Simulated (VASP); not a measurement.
VASP runs on Rh (fcc) share one base input (PBE GGA, plane waves, VASP's PBE PAW potentials (set 64)) and change the settings named in each case.

POSCAR:
```
Rh
1
    0.0000000000     1.9285270000     1.8847810000
    1.8717380000     0.0000000000     1.8847810000
    1.8717380000     1.9285270000     0.0000000000
Rh
1
Direct
  0.0000000000   0.0000000000   0.0000000000
```

INCAR:
```
SYSTEM  =  Rh
PREC  =  Accurate; ENCUT  =  400; LREAL  =  .False.
LASPH  =  .True.
EDIFF  =  1E-6; NELM  =  100; ALGO  =  Normal
LMAXMIX  =  4
ISMEAR  =  1; SIGMA  =  0.1
GGA  =  PE
ISIF  =  2
LWAVE  =  .False.; LCHARG  =  .False.
```

File KPOINTS:
```
Automatic
0
Gamma
15 15 15
```

POTCAR, in this order: Rh_pv (PBE.64 set). Program: vasp_std.

```json
[
 {"change": "base run", "P (GPa)": "7.58", "electronic steps": "11"},
 {"change": "AMIX = 0.2, BMIX = 0.0001, IMIX = 1", "P (GPa)": "7.99", "electronic steps": "…"},
 {"change": "AMIX = 0.1, BMIX = 0.0001, IMIX = 4", "P (GPa)": "7.54", "electronic steps": "12"},
 {"change": "AMIX = 1.0, BMIX = 3.0, IMIX = 4", "P (GPa)": "7.59", "electronic steps": "11"},
 {"change": "AMIX = 0.1, BMIX = 3.0, IMIX = 4", "P (GPa)": "7.54", "electronic steps": "12"},
 {"change": "AMIX = 0.6, BMIX = 0.0001, IMIX = 4", "P (GPa)": "7.62", "electronic steps": "11"}
]
```

### Question
One entry is withheld; supply it.

### Answer

- AMIX = 0.2, BMIX = 0.0001, IMIX = 1, electronic steps: 25

The crystal is fcc Rh in a slightly strained, orthorhombic cell (Fmmm), not relaxed at this level. Mixing changes only the path to self-consistency, not the converged pressure: the spread in P, including the 7.99 GPa with IMIX = 1, is residual SCF error, since the stress converges more slowly than the energy that EDIFF tests.
